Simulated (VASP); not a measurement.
Data:

```
CaO
1.0
    0.00000     2.40500     2.40500
    2.40500     0.00000     2.40500
    2.40500     2.40500     0.00000
Ca O
1 1
Direct
  0.00000   0.00000   0.00000
  0.50000   0.50000   0.50000
```

The numbers are results of r2SCAN meta-GGA, VASP's PBE PAW potentials (set 64) (plane waves; VASP), not measurements. Settings: 600 eV cut-off, 10×10×10 Γ-centred mesh, Gaussian smearing of 0.050 eV, potentials Ca_sv O.

Each row applies one change to this cell, which was built with a set lattice constant, not relaxed, and keeps the small stress of the first row; at a fixed cut-off the stress holds a Pulay part, so it need not integrate to ΔE exactly. Stress is in GPa, positive when the cell is compressed; gaps are those on the k-mesh, and 0.00 means metallic.

```json
[
 {"change": "none", "ΔE (meV/atom)": "0.0", "σxx": "-0.18", "σyy": "-0.18", "σzz": "-0.18", "largest shear component, with its sign (GPa)": "0.00", "gap (eV)": "4.19"},
 {"change": "isotropic strain of +1.0 %", "ΔE (meV/atom)": "…", "σxx": "…", "σyy": "…", "σzz": "…", "largest shear component, with its sign (GPa)": "…", "gap (eV)": "…"},
 {"change": "isotropic strain of +0.5 %", "ΔE (meV/atom)": "1.0", "σxx": "-1.86", "σyy": "-1.86", "σzz": "-1.86", "largest shear component, with its sign (GPa)": "0.00", "gap (eV)": "4.19"},
 {"change": "isotropic strain of +2.0 %", "ΔE (meV/atom)": "16.6", "σxx": "-6.22", "σyy": "-6.22", "σzz": "-6.22", "largest shear component, with its sign (GPa)": "0.00", "gap (eV)": "4.20"},
 {"change": "biaxial strain of -4.0 % in the yz plane", "ΔE (meV/atom)": "48.1", "σxx": "4.87", "σyy": "15.12", "σzz": "15.12", "largest shear component, with its sign (GPa)": "0.00", "gap (eV)": "4.07"},
 {"change": "uniaxial strain of -4.0 % along z", "ΔE (meV/atom)": "…", "σxx": "…", "σyy": "…", "σzz": "…", "largest shear component, with its sign (GPa)": "…", "gap (eV)": "…"},
 {"change": "shear strain γ_xz = -0.5 %", "ΔE (meV/atom)": "0.1", "σxx": "-0.18", "σyy": "-0.19", "σzz": "-0.18", "largest shear component, with its sign (GPa)": "0.39", "gap (eV)": "4.18"}
]
```

Q: Fill in the missing entries.

A: 
- uniaxial strain of -4.0 % along z, ΔE (meV/atom): 19.6
- uniaxial strain of -4.0 % along z, σxx: 2.34
- uniaxial strain of -4.0 % along z, σyy: 2.34
- uniaxial strain of -4.0 % along z, σzz: 11.84
- uniaxial strain of -4.0 % along z, largest shear component, with its sign (GPa): 0.00
- uniaxial strain of -4.0 % along z, gap (eV): 3.99
- isotropic strain of +1.0 %, ΔE (meV/atom): 4.2
- isotropic strain of +1.0 %, σxx: -3.44
- isotropic strain of +1.0 %, σyy: -3.44
- isotropic strain of +1.0 %, σzz: -3.44
- isotropic strain of +1.0 %, largest shear component, with its sign (GPa): 0.00
- isotropic strain of +1.0 %, gap (eV): 4.19

Failed runs are left out, and for metals the shear rows, which the mesh's noise covers.

The compound is CaO in the rock salt structure. The cell was not relaxed at this level.
